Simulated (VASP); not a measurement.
## SrIr2 with r2SCAN: from relaxation to properties

Wanted: the relaxed cell of SrIr2 and its properties. The steps: full relaxation (r2SCAN), density, ELF and potential (r2SCAN), bands along the symmetry lines (r2SCAN), total and projected DOS (r2SCAN), vibrations at Γ (r2SCAN), volume scan with r2SCAN, fit for r2SCAN and band structure (r2SCAN), changed input. The start is a computed cell from the Materials Project.

Main program and level: VASP 6.6.1; r2SCAN; plane waves and PAW (Sr_sv, Ir).

## Step 1: Set-up

Before any relaxation, the start is as follows. Symmetry: Fd-3m, No. 227, cubic system. Conventional cell: a = 7.711 Å, b = 7.711 Å, c = 7.711 Å, α = 90.00°, β = 90.00°, γ = 90.00°. Sr has 12 Ir at 3.20 Å and 4 Sr at 3.34 Å nearest. Nearest to Ir lie 6 Ir at 2.73 Å and 6 Sr at 3.20 Å. Farther neighbours are not listed.

Coordinates:

```
Sr Ir
1.0
     0.00000    3.85552    3.85552
     3.85552    0.00000    3.85552
     3.85552    3.85552    0.00000
Sr Ir
2 4
Direct
  0.25000 0.25000 0.25000
  0.00000 0.00000 0.00000
  0.62500 0.12500 0.62500
  0.62500 0.62500 0.12500
  0.12500 0.62500 0.62500
  0.62500 0.62500 0.62500
```

## Step 2: Full relaxation (r2SCAN)

The start need not lie at this functional's minimum. ISIF = 3 frees volume, shape and positions, and EDIFFG sets the threshold on forces and stress at which the search stops. r2SCAN adds the kinetic-energy density, costs more than a GGA and is run with LASPH.

The input, INCAR:

```
SYSTEM = SrIr2
PREC = Accurate
ENCUT = 400
EDIFF = 1E-06
NELM = 100
ISMEAR = 1
SIGMA = 0.2
LREAL = .FALSE.
ALGO = Normal
METAGGA = R2SCAN
LASPH = .TRUE.
NBANDS = 34
LORBIT = 11
LWAVE = .FALSE.
LCHARG = .FALSE.
KPAR = 4
IBRION = 2
NSW = 60
ISIF = 3
EDIFFG = -0.01
```

The input, POSCAR:

```
SrIr2
1.0
    0.0000000000      3.8555160189      3.8555160189
    3.8555160189      0.0000000000      3.8555160189
    3.8555160189      3.8555160189      0.0000000000
Sr Ir
2 4
Direct
    0.2500000000      0.2500000000      0.2500000000
    0.0000000000      0.0000000000      0.0000000000
    0.6250000000      0.1250000000      0.6250000000
    0.6250000000      0.6250000000      0.1250000000
    0.1250000000      0.6250000000      0.6250000000
    0.6250000000      0.6250000000      0.6250000000
```

The input, KPOINTS:

```
Automatic mesh
0
Gamma
6 6 6
0 0 0
```

PAW data sets: Sr_sv and Ir (PBE family, release 64).

Command:

```
> mpirun -np 4 vasp_std
```

The program printed:

```text
[banner, memory and clock lines left out]
running    4 mpi-ranks, on    1 nodes
 distrk:  each k-point on    1 cores,    4 groups
 distr:  one band on    1 cores,    1 groups

 POSCAR found type information on POSCAR SrIr
 POSCAR found :  2 types and       6 ions
|                                                                             |
|               ----> ADVICE to this user running VASP <----                  |
|                                                                             |
|     You enforced a specific xc type in the INCAR file but a different       |
|     [... a line on the potential file left out ...]
|     I HOPE YOU KNOW WHAT YOU ARE DOING!                                     |
|                                                                             |

 LDA part: xc-table for (None), standard interpolation
 POSCAR, INCAR and KPOINTS ok, starting setup
 FFT: planning ... GRIDC
 FFT: planning ... GRID_SOFT
 FFT: planning ... GRID
 WAVECAR not read
 entering main loop
       N       E                     dE             d eps       ncg     rms          rms(c)
DAV:   1     0.266790348807E+03    0.26679E+03   -0.22858E+04  1088   0.135E+03
DAV:   2    -0.213079963048E+03   -0.47987E+03   -0.46787E+03  1092   0.439E+02
DAV:   3    -0.258325453814E+03   -0.45245E+02   -0.43849E+02  1776   0.110E+02
DAV:   4    -0.261235675597E+03   -0.29102E+01   -0.28838E+01  1696   0.255E+01
DAV:   5    -0.261297618867E+03   -0.61943E-01   -0.61544E-01  1574   0.317E+00    0.538E+01
DAV:   6    -0.242492035427E+03    0.18806E+02   -0.57399E+01  1864   0.429E+01    0.106E+01
DAV:   7    -0.241753792312E+03    0.73824E+00   -0.67911E+00  1686   0.153E+01    0.103E+01
DAV:   8    -0.241773639754E+03   -0.19847E-01   -0.12127E+00  1576   0.583E+00    0.568E+00
DAV:   9    -0.241712455594E+03    0.61184E-01   -0.43846E-01  1630   0.453E+00    0.105E+00
DAV:  10    -0.241715995979E+03   -0.35404E-02   -0.10430E-02  1484   0.563E-01    0.318E-01
DAV:  11    -0.241716396507E+03   -0.40053E-03   -0.67264E-04  1536   0.145E-01    0.729E-02
DAV:  12    -0.241716423667E+03   -0.27160E-04   -0.12961E-04  1544   0.597E-02    0.263E-02
DAV:  13    -0.241716426797E+03   -0.31300E-05   -0.11728E-05  1426   0.262E-02    0.529E-03
DAV:  14    -0.241716426774E+03    0.23418E-07   -0.48516E-07   638   0.447E-03
   1 F= -.24171643E+03 E0= -.24171397E+03  d E =-.241716E+03
 curvature:   0.00 expect dE= 0.000E+00 dE for cont linesearch  0.000E+00
 trial: gam= 0.00000 g(F)=  0.636E-48 g(S)=  0.172E-03 ort = 0.000E+00 (trialstep = 0.100E+01)
 search vector abs. value=  0.172E-03
 bond charge predicted
       N       E                     dE             d eps       ncg     rms          rms(c)
DAV:   1    -0.241717919274E+03   -0.14925E-02   -0.46201E-02  1180   0.186E+00    0.406E-01
DAV:   2    -0.241716479959E+03    0.14393E-02   -0.71546E-03  1464   0.597E-01    0.932E-02
DAV:   3    -0.241716391335E+03    0.88624E-04   -0.34133E-04  1580   0.104E-01    0.498E-02
DAV:   4    -0.241716351332E+03    0.40003E-04   -0.21051E-04  1674   0.645E-02    0.484E-02
DAV:   5    -0.241716355112E+03   -0.37797E-05   -0.20716E-05  1476   0.184E-02    0.334E-02
DAV:   6    -0.241716361759E+03   -0.66467E-05   -0.63148E-06  1348   0.127E-02    0.136E-02
DAV:   7    -0.241716365669E+03   -0.39105E-05   -0.46968E-06  1538   0.974E-03    0.401E-03
DAV:   8    -0.241716365704E+03   -0.34539E-07   -0.61475E-07   632   0.414E-03
   2 F= -.24171637E+03 E0= -.24171391E+03  d E =0.610698E-04
 trial-energy change:    0.000061  1 .order    0.000076   -0.000172    0.000323
 step:   0.3893(harm=  0.3469)  dis= 0.00000  next Energy=  -241.716461 (dE=-0.343E-04)
 bond charge predicted
       N       E                     dE             d eps       ncg     rms          rms(c)
DAV:   1    -0.241717051051E+03   -0.68538E-03   -0.17185E-02  1182   0.113E+00    0.245E-01
DAV:   2    -0.241716512484E+03    0.53857E-03   -0.26518E-03  1472   0.363E-01    0.569E-02
DAV:   3    -0.241716478382E+03    0.34103E-04   -0.12831E-04  1574   0.630E-02    0.305E-02
DAV:   4    -0.241716460512E+03    0.17870E-04   -0.79507E-05  1684   0.395E-02    0.297E-02
DAV:   5    -0.241716461031E+03   -0.51854E-06   -0.77319E-06  1338   0.113E-02
   3 F= -.24171646E+03 E0= -.24171400E+03  d E =-.342570E-04
 curvature:  -0.17 expect dE=-0.154E-05 dE for cont linesearch -0.154E-05
 trial: gam= 0.00000 g(F)=  0.400E-47 g(S)=  0.893E-05 ort =-0.391E-04 (trialstep = 0.878E+00)
 search vector abs. value=  0.893E-05
 reached required accuracy - stopping structural energy minimisation
```

Run time: 1.9 min. Hardware: 4 MPI ranks of Intel Xeon Platinum 8259CL at 2.50GHz (Skylake/Cascade Lake), shared host; peak memory 0.97 GiB.

The logs omit lines about the potential files and the build; timing stands in the text.

Parts of OUTCAR (step 2):

```text
ion  position               nearest neighbor table
   1  0.250  0.250  0.250-   3 3.20   4 3.20   5 3.20   3 3.20   5 3.20   6 3.20   4 3.20   5 3.20
                             6 3.20   3 3.20   4 3.20   6 3.20   2 3.34   2 3.34   2 3.34   2 3.34
   2  0.000  0.000  0.000-   3 3.20   4 3.20   6 3.20   4 3.20   5 3.20   6 3.20   3 3.20   5 3.20
                             6 3.20   3 3.20   4 3.20   5 3.20   1 3.34   1 3.34   1 3.34   1 3.34
   3  0.625  0.125  0.625-   6 2.73   4 2.73   4 2.73   5 2.73   6 2.73   5 2.73   1 3.20   1 3.20
                             2 3.20   1 3.20   2 3.20   2 3.20
   4  0.625  0.625  0.125-   6 2.73   3 2.73   5 2.73   6 2.73   3 2.73   5 2.73   1 3.20   2 3.20
                             2 3.20   1 3.20   2 3.20   1 3.20
   5  0.125  0.625  0.625-   6 2.73   4 2.73   3 2.73   3 2.73   4 2.73   6 2.73   1 3.20   2 3.20
                             1 3.20   2 3.20   1 3.20   2 3.20
   6  0.625  0.625  0.625-   3 2.73   4 2.73   5 2.73   4 2.73   3 2.73   5 2.73   2 3.20   1 3.20
                             2 3.20   1 3.20   2 3.20   1 3.20

  LATTYP: Found a face centered cubic cell.
 ALAT       =     7.7110320378

 Subroutine GETGRP returns: Found 48 space group operations
 (whereof 24 operations were pure point group operations)

The static configuration has the point symmetry T_d .
 The point group associated with its full space group is O_h .

 Found     16 irreducible k-points:

   k-points           NKPTS =     16   k-points in BZ     NKDIM =     16   number of bands    NBANDS=     34

   dimension x,y,z NGX =    36 NGY =   36 NGZ =   36
   dimension x,y,z NGXF=    72 NGYF=   72 NGZF=   72

   ENCUT  =  400.0 eV  29.40 Ry    5.42 a.u.   8.89  8.89  8.89*2*pi/ulx,y,z

   NELECT =      56.0000    total number of electrons

 k-points in reciprocal lattice and weights: Automatic mesh
   0.00000000  0.00000000  0.00000000       0.005
   0.16666667  0.00000000  0.00000000       0.037
   0.33333333  0.00000000  0.00000000       0.037
   0.50000000  0.00000000  0.00000000       0.019
   0.16666667  0.16666667  0.00000000       0.028
   0.33333333  0.16666667  0.00000000       0.111
   0.50000000  0.16666667  0.00000000       0.111
  -0.33333333  0.16666667  0.00000000       0.111
  -0.16666667  0.16666667  0.00000000       0.056
[...]
-0.33333333  0.33333333  0.16666667       0.111
  -0.33333333  0.50000000  0.16666667       0.056

 average (electrostatic) potential at core
       1 -38.5305       2 -38.5305       3 -56.7033       4 -56.7033       5 -56.7033
       6 -56.7033

 E-fermi :   5.9214

 k-point     1 :       0.0000    0.0000    0.0000
  band No.  band energies     occupation
    ...
     22       5.6020      2.04642
     23       5.6020      2.04642
     24       5.6020      2.04642
     25       5.7242      2.04722
     26       5.7242      2.04722
     27       6.9397     -0.00000
     28       6.9397     -0.00000
     29       7.2048     -0.00000
     30       7.3820     -0.00000
     31       7.3820     -0.00000
    ...

 k-point     2 :       0.1667    0.0000    0.0000
  band No.  band energies     occupation
    ...
     22       5.2399      2.00002
     23       5.2399      2.00002
     24       5.5754      2.03454
     25       5.6565      2.06825
     26       5.6565      2.06825
     27       6.1048     -0.02854
     28       6.5771     -0.00004
     29       6.5771     -0.00004
     30       7.3763     -0.00000
     31       7.6350     -0.00000
    ...

 k-point     3 :       0.3333    0.0000    0.0000
  band No.  band energies     occupation
    ...
     23       4.5728      2.00000
     24       4.5728      2.00000
     25       5.5232      2.01647
     26       5.5493      2.02444
     27       5.5493      2.02444
     28       6.0171      0.28379
     29       6.0171      0.28378
     30       7.6623     -0.00000
     31       8.3200     -0.00000
     32       8.4234     -0.00000
    ...

  Total        0.0192396      0.0192396      0.0192396     -0.0000000     -0.0000000      0.0000000
  in kB        0.2691369      0.2691369      0.2691369     -0.0000000     -0.0000000      0.0000000
  external PRESSURE =       0.2691369 kB  Pullay stress =       0.0000000 kB

  energy-cutoff  :      400.00
  volume of cell :      114.53
      direct lattice vectors                 reciprocal lattice vectors
     0.000000000  3.854498017  3.854498017    -0.129718578  0.129718578  0.129718578
     3.854498017  0.000000000  3.854498017     0.129718578 -0.129718578  0.129718578
     3.854498017  3.854498017  0.000000000     0.129718578  0.129718578 -0.129718578

 POSITION                                       TOTAL-FORCE (eV/Angst)
 -----------------------------------------------------------------------------------
      1.92725      1.92725      1.92725        -0.000000      0.000000     -0.000000
      0.00000      0.00000      0.00000         0.000000     -0.000000      0.000000
      2.89087      4.81812      2.89087        -0.000000      0.000000      0.000000
      2.89087      2.89087      4.81812        -0.000000      0.000000      0.000000
      4.81812      2.89087      2.89087        -0.000000      0.000000      0.000000
      4.81812      4.81812      4.81812        -0.000000      0.000000      0.000000
 -----------------------------------------------------------------------------------
    total drift:                                0.000000      0.000000      0.000000

  FREE ENERGIE OF THE ION-ELECTRON SYSTEM (eV)
  ---------------------------------------------------
  free  energy   TOTEN  =      -241.7164610306 eV

  energy  without entropy=     -241.7090923617  energy(sigma->0) =     -241.71400481

 reached required accuracy - stopping structural energy minimisation

 total charge
# of ion       s       p       d       tot
------------------------------------------
    1        2.033   5.878   0.312   8.223
    2        2.033   5.878   0.312   8.223
    3        0.740   0.485   7.027   8.252
    4        0.740   0.485   7.027   8.252
    5        0.740   0.485   7.027   8.252
    6        0.740   0.485   7.027   8.252
--------------------------------------------------
tot          7.026  13.696  28.733  49.455

[... 3 further parts left out ...]
```

The k-mesh is coarse for a metal. The PAW data sets were made with PBE, which is usual practice but a small mismatch for other functionals. The run keeps the 48 symmetry operations of its start, so it cannot find a distortion of lower symmetry.

Little changed from the start: no atom moved by 0.005 Å and no cell edge by 0.1 %.

Numbers from this step:

| Property | Result |
| --- | --- |
| electrons | 56 |
| bands | 34 |
| irreducible k-points | 16 |
| symmetry operations | 48 |
| free energy (TOTEN) | -241.7165 eV |
| energy at zero smearing | -241.7140 eV |
| Fermi energy | 5.921 eV |
| pressure | 0.02691 GPa |
| metallic | yes |
| SCF cycles over all ionic steps | 27 |

It ends with forces that vanish by symmetry and a pressure of 0.03 GPa.

(Part 1 of 6 ends here.)

[Lines on the potential files, build, host, timing and source positions are cut from VASP's logs without a mark.]

[Logs are printed without paths, hosts, clocks, repeated set-up lines and the standing remarks that a program may print on its own settings, such as how far it seeks lower states.]

[Hosts, paths, dates, database ids (printed as entryN), source tags and the programs' standing remarks are cut or masked in the printed files.]

[A measured line is paired with the nearest computed mode of its activity, which favours agreement.]

[In band tables of VASP the shares of atoms and orbitals are scaled to a sum of 1 inside the atoms' spheres.]
